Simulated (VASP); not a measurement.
Consider the following.

```
Pb
1.0
    8.71071     0.00000     0.00000
    0.00000     3.55613     0.00000
    0.00000     0.00000    25.50547
Pb
10
Direct
  0.00000   0.25000   0.31888
  0.33333   0.75000   0.35913
  0.66667   0.25000   0.39938
  0.00000   0.75000   0.43963
  0.33333   0.25000   0.47988
  0.66667   0.75000   0.52012
  0.00000   0.25000   0.56037
  0.33333   0.75000   0.60062
  0.66667   0.25000   0.64087
  0.00000   0.75000   0.68112
```

Level of theory: PBE GGA, VASP's PBE PAW potentials (set 64) (plane waves; VASP). Settings: PREC = Normal, EDIFF = 1E-5, 400 eV cut-off, 4×8×1 Γ-centred mesh, first-order Methfessel-Paxton smearing of 0.10 eV, potentials Pb_d.

**Question.** The ions are relaxed. What does this cell relax into?

**Answer.** 
```
Pb
1.0
    8.71071     0.00000     0.00000
    0.00000     3.55613     0.00000
    0.00000     0.00000    25.50547
Pb
10
Direct
  0.00862   0.25000   0.32683
  0.31638   0.75000   0.36292
  0.66807   0.25000   0.39853
  0.99708   0.75000   0.43959
  0.33197   0.25000   0.48268
  0.66803   0.75000   0.51732
  0.00292   0.25000   0.56041
  0.33193   0.75000   0.60147
  0.68362   0.25000   0.63708
  0.99138   0.75000   0.67317
```

**Question.** How much energy does the relaxation gain?

**Answer.** The energy (σ→0) changes by -20.0 meV/atom, in 15 ionic steps.

```tsv
step	E(σ→0) (eV)	max force (eV/Å)	pressure (GPa)	volume (Å³)
1	-34.3461	0.504	-0.73	790.07
2	-34.3909	0.461	-0.65	790.07
3	-34.4857	0.244	-0.56	790.07
4	-34.3932	0.738	-0.04	790.07
5	-34.5030	0.133	-0.45	790.07
6	-34.5036	0.178	-0.38	790.07
7	-34.5133	0.157	-0.38	790.07
8	-34.5335	0.083	-0.31	790.07
9	-34.5196	0.184	-0.11	790.07
10	-34.5376	0.085	-0.27	790.07
11	-34.5379	0.092	-0.23	790.07
12	-34.5434	0.053	-0.24	790.07
13	-34.5444	0.044	-0.19	790.07
14	-34.5445	0.056	-0.23	790.07
15	-34.5457	0.016	-0.18	790.07
```

The cell is a thin slab with vacuum, built from Pb (fcc): (211) face.
